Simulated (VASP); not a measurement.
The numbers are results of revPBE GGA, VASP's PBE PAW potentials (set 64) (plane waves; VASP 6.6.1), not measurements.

The input files of a VASP run:

### POSCAR
```
BN
1.0
  1.2598759496  -2.1821695519   0.0000000000
  1.2598759496   2.1821695519   0.0000000000
  0.0000000000   0.0000000000   7.4439787372
B N
2 2
Cart
  1.2598759496   0.7273913054   1.8609946843
  1.2598759496  -0.7273913054   5.5829840529
  1.2598759496  -0.7273913054   1.8609946843
  1.2598759496   0.7273913054   5.5829840529
```

**INCAR**
```
EDIFFG = -0.02   ! ionic stop
ISMEAR = 0   ! Gaussian
SIGMA = 0.05   ! width (eV)
LWAVE = .FALSE.
EDIFF = 1E-6   ! SCF stop (eV)
SYSTEM = BN
ENCUT = 520
LREAL = .FALSE.   ! projection in real space or not
NSW = 60   ! most ionic steps
GGA = RE   ! revPBE
ISIF = 3   ! ions, shape and volume
PREC = Accurate
NELM = 100   ! most electronic steps
IBRION = 2   ! conjugate gradients
LCHARG = .FALSE.
ALGO = Normal   ! blocked Davidson
LASPH = .TRUE.   ! aspherical one-centre terms
```

**KPOINTS**
```
Automatic mesh
0
Gamma
9 9 3
0 0 0
```

POTCAR, in this order: B N (PBE.64 set). Program: vasp_std.

The resulting files:

OUTCAR:
```
 ion  position               nearest neighbor table
   1  0.333  0.667  0.250-   3 1.45   3 1.45   3 1.45
   2  0.667  0.333  0.750-   4 1.45   4 1.45   4 1.45
   3  0.667  0.333  0.250-   1 1.45   1 1.45   1 1.45
   4  0.333  0.667  0.750-   2 1.45   2 1.45   2 1.45
  LATTYP: Found a hexagonal cell.
 ALAT       =     2.5197522421
 C/A-ratio  =     2.9542502683
 Subroutine PRICEL returns:
 Original cell was already a primitive cell.
 Subroutine GETGRP returns: Found 24 space group operations
The static configuration has the point symmetry D_3d.
 The point group associated with its full space group is D_6h.
The dynamic configuration has the point symmetry D_3d.
 Subroutine INISYM returns: Found 24 space group operations
 Subroutine IBZKPT returns following result:
 Found     24 irreducible k-points:

 Following reciprocal coordinates:
            Coordinates               Weight
  0.000000  0.000000  0.000000      1.000000
  0.111111  0.000000  0.000000      6.000000
  0.222222 -0.000000  0.000000      6.000000
  0.333333  0.000000  0.000000      6.000000
  0.444444 -0.000000  0.000000      6.000000
  0.111111  0.111111  0.000000      6.000000
  0.222222  0.111111  0.000000     12.000000
  0.333333  0.111111  0.000000     12.000000
  0.444444  0.111111  0.000000      6.000000
  0.222222  0.222222  0.000000      6.000000
  0.333333  0.222222  0.000000     12.000000
  0.333333  0.333333  0.000000      2.000000
  0.000000  0.000000  0.333333      2.000000
  0.111111  0.000000  0.333333     12.000000
  0.222222 -0.000000  0.333333     12.000000
  0.333333  0.000000  0.333333     12.000000
  0.444444 -0.000000  0.333333     12.000000
  0.111111  0.111111  0.333333     12.000000
  0.222222  0.111111  0.333333     24.000000
  0.333333  0.111111  0.333333     24.000000
...
```

### OSZICAR
```
       N       E                     dE             d eps       ncg     rms          rms(c)
DAV:   1     0.738801882646E+02    0.73880E+02   -0.82478E+03   576   0.121E+03
DAV:   2    -0.319862696076E+02   -0.10587E+03   -0.96200E+02   848   0.269E+02
DAV:   3    -0.373986043937E+02   -0.54123E+01   -0.53755E+01   740   0.642E+01
DAV:   4    -0.374644236539E+02   -0.65819E-01   -0.65796E-01   708   0.770E+00
DAV:   5    -0.374654669120E+02   -0.10433E-02   -0.10431E-02   740   0.990E-01    0.112E+01
DAV:   6    -0.343464192185E+02    0.31190E+01   -0.79471E+00   672   0.231E+01    0.508E+00
DAV:   7    -0.340865811182E+02    0.25984E+00   -0.48018E-01   716   0.606E+00    0.316E+00
DAV:   8    -0.340156008042E+02    0.70980E-01   -0.31001E-01   712   0.425E+00    0.437E-01
DAV:   9    -0.340138890068E+02    0.17118E-02   -0.12810E-02   700   0.101E+00    0.179E-01
DAV:  10    -0.340166251690E+02   -0.27362E-02   -0.29789E-03   688   0.444E-01    0.467E-02
DAV:  11    -0.340170026277E+02   -0.37746E-03   -0.53994E-04   724   0.209E-01    0.337E-02
DAV:  12    -0.340170022389E+02    0.38876E-06   -0.83130E-05   660   0.822E-02    0.629E-03
DAV:  13    -0.340170032239E+02   -0.98497E-06   -0.39148E-06   724   0.182E-02
   1 F= -.34017003E+02 E0= -.34017003E+02  d E =-.340170E+02
       N       E                     dE             d eps       ncg     rms          rms(c)
DAV:   1    -0.340241100032E+02   -0.71078E-02   -0.13418E-01   628   0.340E+00    0.412E-01
DAV:   2    -0.340194104839E+02    0.46995E-02   -0.94482E-03   668   0.874E-01    0.134E-01
DAV:   3    -0.340188971600E+02    0.51332E-03   -0.15448E-03   712   0.318E-01    0.470E-02
DAV:   4    -0.340188071560E+02    0.90004E-04   -0.17384E-04   728   0.120E-01    0.193E-02
DAV:   5    -0.340187951498E+02    0.12006E-04   -0.47924E-05   704   0.554E-02    0.110E-02
DAV:   6    -0.340187957821E+02   -0.63233E-06   -0.51231E-06   668   0.235E-02
   2 F= -.34018796E+02 E0= -.34018796E+02  d E =-.179256E-02
       N       E                     dE             d eps       ncg     rms          rms(c)
DAV:   1    -0.340205060422E+02   -0.17109E-02   -0.37273E-02   636   0.179E+00    0.217E-01
DAV:   2    -0.340192011242E+02    0.13049E-02   -0.26328E-03   652   0.460E-01    0.708E-02
DAV:   3    -0.340190602155E+02    0.14091E-03   -0.42731E-04   696   0.167E-01    0.247E-02
DAV:   4    -0.340190352851E+02    0.24930E-04   -0.48065E-05   740   0.632E-02    0.101E-02
DAV:   5    -0.340190317768E+02    0.35083E-05   -0.13357E-05   700   0.292E-02    0.574E-03
DAV:   6    -0.340190318128E+02   -0.36022E-07   -0.13958E-06   560   0.125E-02
   3 F= -.34019032E+02 E0= -.34019032E+02  d E =-.202859E-02
       N       E                     dE             d eps       ncg     rms          rms(c)
DAV:   1    -0.340202893945E+02   -0.12576E-02   -0.17711E-02   580   0.117E+00    0.110E-01
DAV:   2    -0.340198704428E+02    0.41895E-03   -0.60266E-04   628   0.225E-01    0.470E-02
DAV:   3    -0.340197706227E+02    0.99820E-04   -0.20972E-04   692   0.112E-01    0.176E-02
DAV:   4    -0.340197595560E+02    0.11067E-04   -0.28427E-05   744   0.477E-02    0.644E-03
DAV:   5    -0.340197583098E+02    0.12462E-05   -0.70385E-06   708   0.221E-02    0.383E-03
DAV:   6    -0.340197584480E+02   -0.13813E-06   -0.78602E-07   444   0.953E-03
   4 F= -.34019758E+02 E0= -.34019758E+02  d E =-.726635E-03
       N       E                     dE             d eps       ncg     rms          rms(c)
DAV:   1    -0.340266143115E+02   -0.68560E-02   -0.15800E-01   580   0.348E+00    0.328E-01
DAV:   2    -0.340228637870E+02    0.37505E-02   -0.53556E-03   620   0.670E-01    0.141E-01
DAV:   3    -0.340219624320E+02    0.90135E-03   -0.18897E-03   692   0.336E-01    0.527E-02
DAV:   4    -0.340218627647E+02    0.99667E-04   -0.25524E-04   716   0.143E-01    0.193E-02
DAV:   5    -0.340218516720E+02    0.11093E-04   -0.63988E-05   700   0.665E-02    0.115E-02
DAV:   6    -0.340218536528E+02   -0.19808E-05   -0.77599E-06   636   0.286E-02    0.118E-03
DAV:   7    -0.340218538875E+02   -0.23476E-06   -0.31631E-07   484   0.584E-03
   5 F= -.34021854E+02 E0= -.34021854E+02  d E =-.282207E-02
       N       E                     dE             d eps       ncg     rms          rms(c)
DAV:   1    -0.340445184294E+02   -0.22665E-01   -0.62193E-01   580   0.688E+00    0.650E-01
DAV:   2    -0.340296897184E+02    0.14829E-01   -0.20950E-02   616   0.133E+00    0.279E-01
DAV:   3    -0.340260977702E+02    0.35919E-02   -0.75600E-03   688   0.671E-01    0.105E-01
DAV:   4    -0.340257035416E+02    0.39423E-03   -0.10188E-03   720   0.285E-01    0.387E-02
DAV:   5    -0.340256570591E+02    0.46483E-04   -0.26193E-04   704   0.134E-01    0.229E-02
DAV:   6    -0.340256659175E+02   -0.88584E-05   -0.31239E-05   644   0.575E-02    0.232E-03
DAV:   7    -0.340256668862E+02   -0.96875E-06   -0.13483E-06   624   0.115E-02
   6 F= -.34025667E+02 E0= -.34025667E+02  d E =-.663507E-02
       N       E                     dE             d eps       ncg     rms          rms(c)
DAV:   1    -0.341057024117E+02   -0.80036E-01   -0.24129E+00   580   0.135E+01    0.128E+00
DAV:   2    -0.340477196774E+02    0.57983E-01   -0.80183E-02   612   0.260E+00    0.551E-01
DAV:   3    -0.340334671219E+02    0.14253E-01   -0.30311E-02   684   0.134E+00    0.207E-01
DAV:   4    -0.340319310916E+02    0.15360E-02   -0.40677E-03   716   0.567E-01    0.779E-02
DAV:   5    -0.340317237769E+02    0.20731E-03   -0.11014E-03   704   0.271E-01    0.454E-02
DAV:   6    -0.340317632369E+02   -0.39460E-04   -0.12716E-04   632   0.117E-01    0.458E-03
DAV:   7    -0.340317669887E+02   -0.37518E-05   -0.53025E-06   692   0.225E-02    0.436E-03
DAV:   8    -0.340317687400E+02   -0.17513E-05   -0.21692E-06   628   0.129E-02    0.194E-03
DAV:   9    -0.340317687297E+02    0.10307E-07   -0.22412E-07   460   0.408E-03
   7 F= -.34031769E+02 E0= -.34031769E+02  d E =-.127369E-01
       N       E                     dE             d eps       ncg     rms          rms(c)
DAV:   1    -0.343209320904E+02   -0.28916E+00   -0.90912E+00   588   0.260E+01    0.247E+00
DAV:   2    -0.341001075754E+02    0.22082E+00   -0.29259E-01   608   0.499E+00    0.107E+00
DAV:   3    -0.340439885468E+02    0.56119E-01   -0.12254E-01   684   0.268E+00    0.405E-01
DAV:   4    -0.340381954888E+02    0.57931E-02   -0.16145E-02   720   0.112E+00    0.158E-01
DAV:   5    -0.340371536151E+02    0.10419E-02   -0.48423E-03   708   0.557E-01    0.887E-02
DAV:   6    -0.340373284938E+02   -0.17488E-03   -0.50933E-04   616   0.238E-01    0.933E-03
DAV:   7    -0.340373418151E+02   -0.13321E-04   -0.19147E-05   720   0.424E-02    0.970E-03
DAV:   8    -0.340373483749E+02   -0.65598E-05   -0.73632E-06   640   0.248E-02    0.385E-03
DAV:   9    -0.340373483228E+02    0.52044E-07   -0.11958E-06   504   0.928E-03
   8 F= -.34037348E+02 E0= -.34037348E+02  d E =-.183165E-01
```

### OUTCAR
```
------------------------ aborting loop because EDIFF is reached ----------------------------------------
  FORCE on cell =-STRESS in cart. coord.  units (eV):
  Direction    XX          YY          ZZ          XY          YZ          ZX
  --------------------------------------------------------------------------------------
  Total       -0.0457914     -0.0457914      0.0157495      0.0000000      0.0000000      0.0000000
  in kB       -1.6417575     -1.6417581      0.5646658      0.0000000      0.0000000      0.0000000
  external PRESSURE =      -0.9062833 kB  Pullay stress =       0.0000000 kB
  volume of cell :       44.69
      direct lattice vectors                 reciprocal lattice vectors
     1.260874522 -2.183899131  0.000000000     0.396550165 -0.228948303  0.000000000
     1.260874522  2.183899131 -0.000000000     0.396550165  0.228948303 -0.000000000
     0.000000000  0.000000000  8.114296101     0.000000000  0.000000000  0.123239279
  FREE ENERGIE OF THE ION-ELECTRON SYSTEM (eV)
  ---------------------------------------------------
  free  energy   TOTEN  =       -34.0373483228 eV

  energy  without entropy=      -34.0373483228  energy(sigma->0) =      -34.03734832

 reached required accuracy - stopping structural energy minimisation
```
(Selected blocks of OUTCAR.)

CONTCAR:
```
BN
   1.00000000000000
     1.2608745218344535   -2.1838991305670628    0.0000000000000000
     1.2608745218344535    2.1838991305670628   -0.0000000000000000
     0.0000000000000000    0.0000000000000000    8.1142961010103232
  B               N
     2     2
Direct
     0.3333330000000032    0.6666669999999968    0.2500000000000000
     0.6666669999999968    0.3333330000000032    0.7500000000000000
     0.6666669999999968    0.3333330000000032    0.2500000000000000
     0.3333330000000032    0.6666669999999968    0.7500000000000000
```

OUTCAR:
```
 val. band max:        0.8379213468   @ k =   0.3333   0.3333   0.3333

 cond. band min:       5.5078986113   @ k =   0.4444   0.1111   0.0000


 Fermi energy:         1.0833351504

 k-point     1 :       0.0000    0.0000    0.0000
  band No.  band energies     occupation
      1     -16.7817      2.00000
      2     -16.7305      2.00000
      3      -4.6048      2.00000
      4      -3.9170      2.00000
      5      -0.5046      2.00000
      6      -0.5045      2.00000
      7      -0.5006      2.00000
      8      -0.5005      2.00000
      9       5.5881      0.00000
     10       9.1772      0.00000
     11      11.1659      0.00000
     12      12.2889      0.00000

 k-point     2 :       0.1111    0.0000    0.0000
  band No.  band energies     occupation
      1     -16.5475      2.00000
      2     -16.4980      2.00000
      3      -4.2863      2.00000
      4      -3.6130      2.00000
      5      -1.4617      2.00000
      6      -1.4578      2.00000
      7      -0.9361      2.00000
      8      -0.9313      2.00000
      9       6.0054      0.00000
     10       9.3019      0.00000
     11      11.4159      0.00000
     12      12.1525      0.00000

 k-point     3 :       0.2222   -0.0000    0.0000
  band No.  band energies     occupation
      1     -15.8708      2.00000
      2     -15.8263      2.00000
      3      -3.6344      2.00000
      4      -3.6291      2.00000
      5      -3.3577      2.00000
      6      -2.7316      2.00000
      7      -1.8555      2.00000
      8      -1.8490      2.00000
      9       7.1065      0.00000
     10       9.2321      0.00000
     11      10.6364      0.00000
     12      11.1720      0.00000

 k-point     4 :       0.3333    0.0000    0.0000
  band No.  band energies     occupation
      1     -14.8635      2.00000
      2     -14.8287      2.00000
      3      -6.0002      2.00000
      4      -5.9914      2.00000
      5      -2.7060      2.00000
      6      -2.6984      2.00000
...
```

Energy and stress use the plane-wave basis of the starting cell. Without a dispersion term in the relaxation, distances and binding between the weakly bound layers, chains or molecules are unreliable, and so is what depends on them.

The compound is BN in the hex structure. This run relaxes it. Symmetry was kept, so distortions that lower it aren't found. The start is the result of an earlier pass. The energy was still falling as the layers moved apart when the force threshold stopped the run, so the final c isn't an equilibrium value. The band edges are the extremes on the 9×9×3 mesh, which skips M and H, so the true gap can be narrower.
